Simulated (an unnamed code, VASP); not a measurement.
**P (blue phosphorene 3 layers, AB) in two plane-wave programs**

Wanted: the spread between two codes on one cell, functional and k mesh. The cell is taken from a series of runs on this material, whose earlier steps may have relaxed, scaled, displaced or heated it; both programs get it as it stands.

Main program and level: unnamed code; plane waves, with VASP 6.6.1 beside it; PBE with D3(BJ).

**1. The structure**

The cell holds 6 atoms: 6 P. Its edges and angles: a = 3.253 Å, b = 3.253 Å, c = 28.903 Å, α = 90.0°, β = 90.0°, γ = 120.0°. Vacuum lies along c.

As a file:

```xyz
6
Lattice="3.2534 0.0000 0.0000 -1.6267 2.8175 0.0000 0.0000 0.0000 28.9030" Properties=species:S:1:pos:R:3
P     1.6267    0.9392    9.0000
P     0.0000    1.8783   10.2437
P    -1.6267    2.8175   13.5649
P     1.6267    0.9392   14.8085
P     1.6267    0.9392   18.6572
P     0.0000    1.8783   19.9030
```

**2. VASP: single point, PBE with D3(BJ)**

With cell and atoms fixed, the geometry can't cause a difference; cores, projectors, grids and the points listed under the comparison can.

Lines of VASP's logs that name or quote its potential files are left out.

File INCAR:

```
SYSTEM = P
PREC = Accurate
ENCUT = 400
EDIFF = 1E-06
NELM = 120
ISMEAR = -1
SIGMA = 0.02585
LREAL = .FALSE.
ALGO = Normal
GGA = PE
IVDW = 12
NBANDS = 21
LORBIT = 11
LWAVE = .FALSE.
LCHARG = .FALSE.
ISIF = 2
LDIPOL = .TRUE.
IDIPOL = 3
DIPOL = 0.5 0.5 0.495
LVHAR = .TRUE.
LASPH = .TRUE.
GGA_COMPAT = .FALSE.
EFERMI = MIDGAP
NELMDL = -8
KPAR = 2
```

File POSCAR:

```
P
1.0
    3.2533959541      0.0000000000      0.0000000000
   -1.6266979770      2.8175235448      0.0000000000
    0.0000000000      0.0000000000     28.9029823231
P
6
Direct
    0.6666666667      0.3333333333      0.3113865517
    0.3333333334      0.6666666666      0.3544165530
    0.0000000000      1.0000000000      0.4693252378
    0.6666666667      0.3333333333      0.5123530758
    0.6666666667      0.3333333333      0.6455120401
    0.3333333334      0.6666666666      0.6886134483
```

File KPOINTS:

```
Automatic mesh
0
Gamma
18 18 1
0 0 0
```

PAW data sets: P (PBE family, release 64).

Command:

```
$ mpirun -np 2 vasp_std
```

Numbers of over 12 decimals in the logs are rounded to 6 here.

Output:

```text
[banner, memory and clock lines left out]
running    2 mpi-ranks, on    1 nodes
 distrk:  each k-point on    1 cores,    2 groups
 distr:  one band on    1 cores,    1 groups

 POSCAR found type information on POSCAR P
 POSCAR found :  1 types and       6 ions
 LDA part: xc-table for (Slater+PW92), standard interpolation
 POSCAR, INCAR and KPOINTS ok, starting setup
 FFT: planning ... GRIDC
 FFT: planning ... GRID_SOFT
 FFT: planning ... GRID
 WAVECAR not read
 entering main loop
       N       E                     dE             d eps       ncg     rms          rms(c)
DAV:   1     0.166801296422E+03    0.16680E+03   -0.93871E+03  1554   0.888E+02
DAV:   2    -0.153197209574E+02   -0.18212E+03   -0.17586E+03  2286   0.184E+02
DAV:   3    -0.318769085601E+02   -0.16557E+02   -0.16315E+02  1847   0.616E+01
DAV:   4    -0.323812124645E+02   -0.50430E+00   -0.50316E+00  2420   0.126E+01
DAV:   5    -0.323893211307E+02   -0.81087E-02   -0.81060E-02  2372   0.148E+00
DAV:   6    -0.323895549495E+02   -0.23382E-03   -0.23380E-03  2574   0.222E-01
DAV:   7    -0.323895584723E+02   -0.35228E-05   -0.35226E-05  2352   0.242E-02
DAV:   8    -0.323895586151E+02   -0.14283E-06   -0.14279E-06  2115   0.419E-03    0.123E+01
DAV:   9    -0.321771594035E+02    0.21240E+00   -0.14005E-01  1895   0.180E+00    0.728E+00
DAV:  10    -0.320922948816E+02    0.84865E-01   -0.26345E-01  1960   0.250E+00    0.394E-01
DAV:  11    -0.320936864819E+02   -0.13916E-02   -0.25823E-02  1827   0.863E-01    0.216E-01
DAV:  12    -0.320938377606E+02   -0.15128E-03   -0.97490E-04  2546   0.169E-01    0.151E-01
DAV:  13    -0.320939159220E+02   -0.78161E-04   -0.49724E-04  1890   0.115E-01    0.990E-02
DAV:  14    -0.320939657557E+02   -0.49834E-04   -0.11439E-04  1927   0.612E-02    0.272E-02
[...]
DAV:  18    -0.320940518110E+02   -0.85303E-05   -0.10694E-06  1217   0.610E-03    0.261E-03
DAV:  19    -0.320940844616E+02   -0.32651E-04   -0.35962E-06  1585   0.705E-03    0.640E-03
DAV:  20    -0.320940921209E+02   -0.76594E-05   -0.75077E-07  1467   0.325E-03    0.345E-03
DAV:  21    -0.320940952935E+02   -0.31726E-05   -0.13682E-07  1056   0.191E-03    0.137E-03
DAV:  22    -0.320940987562E+02   -0.34627E-05   -0.22089E-07  1212   0.167E-03    0.123E-03
DAV:  23    -0.320940997873E+02   -0.10311E-05   -0.32469E-08   996   0.851E-04    0.392E-04
DAV:  24    -0.320941015485E+02   -0.17612E-05   -0.50625E-08  1089   0.713E-04    0.244E-04
DAV:  25    -0.320941019602E+02   -0.41166E-06   -0.26621E-08  1007   0.414E-04
   1 F= -.33738051E+02 E0= -.33738051E+02  d E =-.266723E-09
```

OUTCAR, selected parts (step 2):

```text
ion  position               nearest neighbor table
   1  0.667  0.333  0.311-   2 2.25   2 2.25   2 2.25
   2  0.333  0.667  0.354-   1 2.25   1 2.25   1 2.25
   3  0.000  0.000  0.469-   4 2.25   4 2.25   4 2.25
   4  0.667  0.333  0.512-   3 2.25   3 2.25   3 2.25
   5  0.667  0.333  0.646-   6 2.25   6 2.25   6 2.25
   6  0.333  0.667  0.689-   5 2.25   5 2.25   5 2.25

  LATTYP: Found a hexagonal cell.
 ALAT       =     3.2533959541
 C/A-ratio  =     8.8839424192

 Subroutine GETGRP returns: Found  6 space group operations
 (whereof  6 operations were pure point group operations)

The static configuration has the point symmetry C_3v.

 Found     37 irreducible k-points:

   k-points           NKPTS =     37   k-points in BZ     NKDIM =     37   number of bands    NBANDS=     21

   dimension x,y,z NGX =    24 NGY =   24 NGZ =  192
   dimension x,y,z NGXF=    48 NGYF=   48 NGZF=  384

   ENCUT  =  400.0 eV  29.40 Ry    5.42 a.u.   5.31  5.31 47.13*2*pi/ulx,y,z

   NELECT =      30.0000    total number of electrons

 k-points in reciprocal lattice and weights: Automatic mesh
   0.00000000  0.00000000  0.00000000       0.003
   0.05555556  0.00000000  0.00000000       0.019
   0.11111111  0.00000000  0.00000000       0.019
   0.16666667  0.00000000  0.00000000       0.019
   0.22222222 -0.00000000  0.00000000       0.019
   0.27777778  0.00000000  0.00000000       0.019
   0.33333333  0.00000000  0.00000000       0.019
   0.38888889  0.00000000  0.00000000       0.019
   0.44444444 -0.00000000  0.00000000       0.019
[...]
0.33333333  0.27777778  0.00000000       0.037
   0.33333333  0.33333333  0.00000000       0.006

 dipolmoment           0.000000      0.000000     -0.000218 electrons x Angstroem

 average (electrostatic) potential at core
       1 -89.3100       2 -89.3064       3 -89.3106       4 -89.3103       5 -89.3023
       6 -89.3066

 E-fermi :  -0.0495

 k-point     1 :       0.0000    0.0000    0.0000
  band No.  band energies     occupation
    ...
     11      -1.2876      2.00000
     12      -1.2876      2.00000
     13      -1.2686      2.00000
     14      -1.2686      2.00000
     15      -0.6919      2.00000
     16       2.6866      0.00000
     17       2.6877      0.00000
     18       2.7544      0.00000
     19       2.7573      0.00000
     20       2.7851      0.00000
    ...

 k-point     2 :       0.0556    0.0000    0.0000
  band No.  band energies     occupation
    ...
     11      -1.6427      2.00000
     12      -1.4227      2.00000
     13      -1.4040      2.00000
     14      -1.3894      2.00000
     15      -0.6692      2.00000
     16       2.5509      0.00000
     17       2.6165      0.00000
     18       2.6530      0.00000
     19       2.8382      0.00000
     20       2.9073      0.00000
    ...

 k-point     3 :       0.1111    0.0000    0.0000
  band No.  band energies     occupation
    ...
     11      -1.7333      2.00000
     12      -1.7042      2.00000
     13      -1.6935      2.00000
     14      -1.5866      2.00000
     15      -0.6231      2.00000
     16       2.1815      0.00000
     17       2.2459      0.00000
     18       2.2843      0.00000
     19       3.2115      0.00000
     20       3.2869      0.00000
    ...

 Edisp (eV)   -1.64395

  Total      -0.23245    -0.23245    -0.32988    -0.00000    -0.00000     0.00000
  in kB      -1.40569    -1.40569    -1.99492    -0.00000    -0.00000     0.00000
  external pressure =       -1.60 kB  Pullay stress =        0.00 kB

  energy-cutoff  :      400.00
  volume of cell :      264.94
      direct lattice vectors                 reciprocal lattice vectors
     3.253395954  0.000000000  0.000000000     0.307371133  0.177460806  0.000000000
    -1.626697977  2.817523545  0.000000000     0.000000000  0.354921613  0.000000000
     0.000000000  0.000000000 28.902982323     0.000000000  0.000000000  0.034598506

 POSITION                                       TOTAL-FORCE (eV/Angst)
 -----------------------------------------------------------------------------------
      1.62670      0.93917      9.00000        -0.000000     -0.000000      0.086173
      0.00000      1.87835     10.24370         0.000000     -0.000000     -0.087071
      0.00000      0.00000     13.56490        -0.000000      0.000000      0.087989
      1.62670      0.93917     14.80853         0.000000     -0.000000     -0.089102
      1.62670      0.93917     18.65722        -0.000000     -0.000000      0.090222
      0.00000      1.87835     19.90298         0.000000      0.000000     -0.088210
 -----------------------------------------------------------------------------------
    total drift:                               -0.000000      0.000000      0.000111

  FREE ENERGIE OF THE ION-ELECTRON SYSTEM (eV)
  ---------------------------------------------------
  free  energy   TOTEN  =       -33.7380507868 eV

  energy  without entropy=      -33.7380507865  energy(sigma->0) =      -33.73805079

 vacuum level on the upper side and lower side of the slab         4.905         4.909

 total charge
# of ion       s       p       d       tot
------------------------------------------
    1        1.096   1.362   0.000   2.457
    2        1.098   1.361   0.000   2.459
    3        1.098   1.361   0.000   2.459
    4        1.097   1.362   0.000   2.459
    5        1.097   1.361   0.000   2.458
    6        1.096   1.360   0.000   2.456
--------------------------------------------------
tot          6.582   8.167   0.000  14.749

[... 3 further parts left out ...]
```

**3. The unnamed code: single point, PBE with D3(BJ)**

The unnamed code runs on its default PAW (the set named soft_2) files.

The same cell, functional, mesh and smearing now go to the unnamed code, which takes its cutoff from its data sets.

File input.yaml:

```yaml
crystal:
  lattice:
    - [3.2533959541, 0.0, 0.0]
    - [-1.626697977, 2.8175235448, 0.0]
    - [0.0, 0.0, 28.9029823231]
  atoms:
    - { symbol: P, position: [0.6666666667, 0.3333333333, 0.3113865517] }
    - { symbol: P, position: [0.3333333333, 0.6666666667, 0.354416553] }
    - { symbol: P, position: [0.0, 0.0, 0.4693252378] }
    - { symbol: P, position: [0.6666666667, 0.3333333333, 0.5123530758] }
    - { symbol: P, position: [0.6666666667, 0.3333333333, 0.6455120401] }
    - { symbol: P, position: [0.3333333333, 0.6666666667, 0.6886134483] }
kpoints:
  mp_grid: { grid: [18, 18, 1] }
  band_path:
    path: [[0, 0, 0], [0.5, 0, 0], [0.33333333, 0.33333333, 0], [0, 0, 0]]
    npoints: 16
hamiltonian:
  xc: pbe
  dispersion: d3bj
scf:
  occupations: { method: fermi_dirac, width: 0.02585 }
  convergence: { dr2_threshold: 1.0e-10 }
efield:
  axis: 3
  dipole_correction: true
  ramp_position: 0.97
  ramp_width: 0.06
  amplitude: 0
output:
  dos: { projected: true, e_range: [-6, 5] }
  write_potential: true
  write_density: true
  volumetric_format: npy
  elf: true
```

Command:

```
$ dft run input.yaml --threads 2 --pin off --max-ram 4096MiB --backend cpu --events-out ev --progress --plain --runs-dir out
```

Output:

```text
Engine: dft, x86_64-unknown-linux-gnu
Pseudopotentials: kind: paw
Pseudopotential: P, paw, valence charge 5, recommended cutoff 420 eV (normal), P.paw
Functional definition: PBE
  parameter kappa = 0.804
  parameter beta = 0.066725
  exchange = pbe_x(kappa = kappa, mu = beta*pi^2/3)
  correlation = pbe_c(beta = beta)
Crystal: 6 atoms, lattice volume = 264.940 Å³
Basis set: ecut = 420 eV, 5293 PW (Γ)
Bands: 21, of which v1, the nominal top of the filled ones, is band 15 counted from 1 (14 counted from 0)
Symmetry: 6 space group operations
Space group: P3m1 (ITA 156), of the structure as read, at distance tolerance 6.4e-5 Å
k-points: 37 of 324 (time reversal used)
Non-local potential: P, projectors of the file, l = 0: 2, l = 1: 2, l = 2: 2
PAW form: soft (Blöchl's): semilocal exchange-correlation on the pseudo side does not see the compensation charge
PAW one-centre angular grid: P, 110 points (default); XC on 64 Gauss nodes
Initial density: superposition of atomic densities (neutral atoms: chi_scale 0, normalization atom), corrected by the library's trained network
Initial wavefunctions: pseudopotential atomic-orbital guess
Functional: x = pbe(κ = 0.804, μ = 0.219515), c = pbe(β = 0.066725)
SCF iter   1: F=—  HF=-4535.511401 eV  |F-HF|=—  |Δ(HF+E_count)|=         —  Δρ=1.61e-3  dr2=2.20e-2  ethr=1.77e-3  p=0.001 e·Å  D=5.65e-4 V/Å  ΔV_dip=-0.02 eV  dr2_dipole=1.37e-6  V_vac-E_F(+/−)=4.76/4.77 eV  ⟨swp⟩=11.0  Hψ=6225  notcnv=0
efield: sawtooth ramp at fractional position 0.9700 (set: `efield.ramp_position`, or a place that a band, a saddle search or an elastic batch's reference lends), width 0.0600; the density the first Hamiltonian is built on has a dipole p = 0.001 e·Å; the dipole correction subtracts the counter field D = 5.65e-4 V/Å, which shifts the + side's vacuum level by -0.02 eV against the − side's; the planar-averaged density in the ramp window peaks in size at 3.3e-6 e/Å³
preconditioner: auto → none  [insulator: Δε(μ)=0.958 eV  Ē_g=8.816 eV  σ=0.026 eV  W_gap=1.00  n_scr=16 (ndim 8)  ℏωp=12.5 eV  f_vac=0.485  D(μ)=0.00/eV (n_scr^D=0)  ε∞_Penn≈3.0]
SCF iter   2: F=—  HF=-4535.524034 eV  |F-HF|=—  |Δ(HF+E_count)|=   1.26e-2  Δρ=2.18e-3  dr2=1.17e-1  ethr=7.35e-5  p=0.002 e·Å  D=1.25e-3 V/Å  ΔV_dip=-0.04 eV  dr2_dipole=2.14e-4  V_vac-E_F(+/−)=5.21/5.24 eV  ⟨swp⟩=4.6  Hψ=2125  notcnv=0  defer=59
SCF iter   3: F=—  HF=-4535.510177 eV  |F-HF|=—  |Δ(HF+E_count)|=   1.39e-2  Δρ=7.24e-4  dr2=5.95e-3  ethr=7.35e-5  p=-0.002 e·Å  D=-1.51e-3 V/Å  ΔV_dip=0.04 eV  dr2_dipole=1.48e-4  V_vac-E_F(+/−)=4.93/4.88 eV  ⟨swp⟩=4.2  Hψ=1793  notcnv=0  defer=60
SCF iter   4: F=—  HF=-4535.510241 eV  |F-HF|=—  |Δ(HF+E_count)|=   6.47e-5  Δρ=4.08e-4  dr2=3.42e-3  ethr=1.98e-5  p=0.008 e·Å  D=5.21e-3 V/Å  ΔV_dip=-0.15 eV  dr2_dipole=1.24e-3  V_vac-E_F(+/−)=4.87/5.02 eV  ⟨swp⟩=3.4  Hψ=1556  notcnv=0  defer=51
SCF iter   5: F=—  HF=-4535.509725 eV  |F-HF|=—  |Δ(HF+E_count)|=   5.17e-4  Δρ=1.82e-4  dr2=1.14e-4  ethr=1.14e-5  p=-0.001 e·Å  D=-6.16e-4 V/Å  ΔV_dip=0.02 eV  dr2_dipole=2.75e-5  V_vac-E_F(+/−)=4.98/4.97 eV  ⟨swp⟩=2.8  Hψ=1325  notcnv=0  defer=45
SCF iter   6: F=—  HF=-4535.509746 eV  |F-HF|=—  |Δ(HF+E_count)|=   2.14e-5  Δρ=9.04e-5  dr2=2.11e-5  ethr=3.79e-7  p=0.000 e·Å  D=2.24e-4 V/Å  ΔV_dip=-0.01 eV  dr2_dipole=1.76e-7  V_vac-E_F(+/−)=4.97/4.98 eV  ⟨swp⟩=2.8  Hψ=1413  notcnv=0  defer=46
SCF iter   7: F=—  HF=-4535.509769 eV  |F-HF|=—  |Δ(HF+E_count)|=   2.27e-5  Δρ=5.37e-5  dr2=3.91e-5  ethr=7.04e-8  p=-0.000 e·Å  D=-1.22e-4 V/Å  ΔV_dip=0.00 eV  dr2_dipole=3.04e-6  V_vac-E_F(+/−)=4.98/4.97 eV  ⟨swp⟩=2.7  Hψ=1356  notcnv=0  defer=46
SCF iter   8: F=—  HF=-4535.509765 eV  |F-HF|=—  |Δ(HF+E_count)|=   3.30e-6  Δρ=1.71e-5  dr2=5.76e-7  ethr=7.04e-8  p=0.000 e·Å  D=1.57e-4 V/Å  ΔV_dip=-0.00 eV  dr2_dipole=7.68e-9  V_vac-E_F(+/−)=4.97/4.98 eV  ⟨swp⟩=2.0  Hψ=992  notcnv=0  defer=46
SCF iter   9: F=—  HF=-4535.509693 eV  |F-HF|=—  |Δ(HF+E_count)|=   7.28e-5  Δρ=3.90e-6  dr2=4.64e-8  ethr=1.92e-9  p=0.000 e·Å  D=1.21e-4 V/Å  ΔV_dip=-0.00 eV  dr2_dipole=1.08e-8  V_vac-E_F(+/−)=4.97/4.97 eV  ⟨swp⟩=2.9  Hψ=1496  notcnv=0  defer=47
SCF iter  10: F=—  HF=-4535.509693 eV  |F-HF|=—  |Δ(HF+E_count)|=   5.78e-8  Δρ=1.09e-6  dr2=3.21e-9  ethr=1.55e-10  p=0.000 e·Å  D=1.43e-4 V/Å  ΔV_dip=-0.00 eV  dr2_dipole=4.23e-10  V_vac-E_F(+/−)=4.97/4.97 eV  ⟨swp⟩=2.2  Hψ=1227  notcnv=0  defer=47
SCF iter  11: F=—  HF=-4535.509693 eV  |F-HF|=—  |Δ(HF+E_count)|=   5.33e-9  Δρ=2.77e-7  dr2=2.33e-10  ethr=1.07e-11  p=0.000 e·Å  D=1.38e-4 V/Å  ΔV_dip=-0.00 eV  dr2_dipole=1.26e-11  V_vac-E_F(+/−)=4.97/4.97 eV  ⟨swp⟩=2.8  Hψ=1429  notcnv=0  defer=47
SCF iter  12: F=-4535.509693 eV  HF=-4535.509693 eV  |F-HF|=1.36e-11  |Δ(HF+E_count)|=  5.55e-10  Δρ=6.74e-8  dr2=2.87e-11  ethr=1.00e-12  p=0.000 e·Å  D=1.40e-4 V/Å  ΔV_dip=-0.00 eV  dr2_dipole=2.35e-12  V_vac-E_F(+/−)=4.97/4.97 eV  ⟨swp⟩=9.6  Hψ=3248  notcnv=0
SCF 1 converged in 12 iterations: F = -4535.509693 eV  dr2 = 2.87e-11
  greatest PAW one-centre occupation: 0.819 electrons in one spin orbital (limit 2), on the P atom at site 2 (counted from 0), in its partial waves of l = 0
NSCF: frozen V_eff on 49 k-points
efield: sawtooth ramp at fractional position 0.9700 (kept from the solve that this one continues, or follows in the run), width 0.0600; the density the first Hamiltonian is built on has a dipole p = 0.000 e·Å; the dipole correction subtracts the counter field D = 1.40e-4 V/Å, which shifts the + side's vacuum level by -0.00 eV against the − side's; the planar-averaged density in the ramp window peaks in size at 1.0e-7 e/Å³
WARN: The output density's exchange-correlation potential varies sharply where the density is thin. Do not read a vacuum level from v_tot or v_xc, or from such a field of the output density. On a cell that repeats whose density bears no net charge and no dipole along the vacuum's axis use v_es (v_loc + v_h of the components); under efield.dipole_correction with no amplitude use v_es + v_field, which holds any externa [...]
SCF converged after 12 iterations
Free energy (F): -4535.509693 eV
Harris-Foulkes:  -4535.509693 eV  (|F-HF|=1.36e-11)
Internal energy: -4535.509693 eV  (E = F + TS)
E sigma→0 (E₀):  -4535.509693 eV
Fermi energy:    0.396200 eV
Dipole field:    D = 0.000138 V/Å  (p = 0.000202 e·Å, saw-weighted, corrected)
Work function:   Φ+ = 4.9706 eV   Φ− = 4.9746 eV
Levels:          The Fermi level and band energies are counted from a zero that moves with the ramp; work functions are not
--- Per-component energies (eV) ---
  E_band       = -181.661799
  E_kinetic    = 418.463321
  E_local      = -12064.557357  (includes V_loc(G=0)·N_el)
  E_nonlocal   = 204.238123
  E_hartree    = 5833.421868
  E_xc         = -366.606158
  E_vxc        = -361.372495  (∫ρ·V_xc dr)
  E_paw        = -3416.091693  (= ΣΔE_a)
  E_vpaw       = -45.277269  (= ΣTr[D̂ρ^β])
  E_aug_tail   = 0.000020  (compensation charges beyond the density's cutoff)
  E_efield     = 0.000000  (sawtooth field / dipole correction)
  E_vefield    = 0.000367  (∫n·V_field dr)
  E_ewald      = 4857.266318
  E_disp       = -1.644135  (pairwise vdW)
  E_smearing   = -0.000000  (= −TS)
  E_closure    = 0.000000  (closes the sum)
  Σ components = -4535.509693   (vs F -4535.509693, Δ=0.00e0)
--- Band table (eV; the first three rows and the last of 37) ---
  k-point 0: bands = [... 11 lower, -0.8645, -0.8458, -0.8458, -0.2332, 3.1128, 3.1128, 3.1401, 3.1797, ... 2 higher]
  k-point 1: bands = [... 11 lower, -0.9992, -0.9807, -0.9664, -0.2101, 2.9732, 3.0377, 3.0739, 3.2649, ... 2 higher]
  k-point 2: bands = [... 11 lower, -1.2806, -1.2701, -1.1296, -0.1628, 2.6035, 2.6674, 2.7056, 3.6392, ... 2 higher]
  k-point 36: bands = [... 11 lower, -2.6404, -2.5750, -2.5568, -2.2967, 1.2595, 1.2717, 1.3294, 3.9391, ... 2 higher]
```

Wall time 39 s (2 threads of Intel Xeon at 2.50GHz (Skylake/Cascade Lake), shared host); peak memory 0.58 GiB.

In the SCF lines HF is the Harris–Foulkes energy and dr2 the Hartree energy of the density residual, in eV; the loop may stop once dr2 is under the threshold and the program's other checks hold. Hψ counts applications of the Hamiltonian.

**4. Comparison**

Known differences besides the potentials themselves: the cutoff is 420 eV in the unnamed code and 400 eV in VASP. Total energies have different zeros and are not compared.

The two programs side by side:

```tsv
quantity	unnamed code	VASP	difference
gap on the k mesh (eV)	0.978	1.020	-0.041
```

A gap on the mesh is an upper bound, since the band edges may lie between its points. Where the cell holds vacuum, a pressure given here is an average over it and none of the material.

**5. Outcome**

```
difference in gap on the k mesh (single point, PBE with D3(BJ)) : -0.041 eV
```

The difference in gap on the k mesh is -0.041 eV (single point, PBE with D3(BJ)), within the 0.08 eV picked in this series as the mark of a large difference. Such differences can come from data sets, numerical settings and the points named under the comparisons, not from the functional's error against experiment.

[Lines on the potential files, build, host, timing and source positions are cut from VASP's logs without a mark.]

[Logs are printed without paths, hosts, clocks, repeated set-up lines and the standing remarks that a program may print on its own settings, such as how far it seeks lower states.]

[Hosts, paths, dates, database ids (printed as entryN), source tags and the programs' standing remarks are cut or masked in the printed files.]

[VASP runs that did not converge can be left out without a line of their own.]
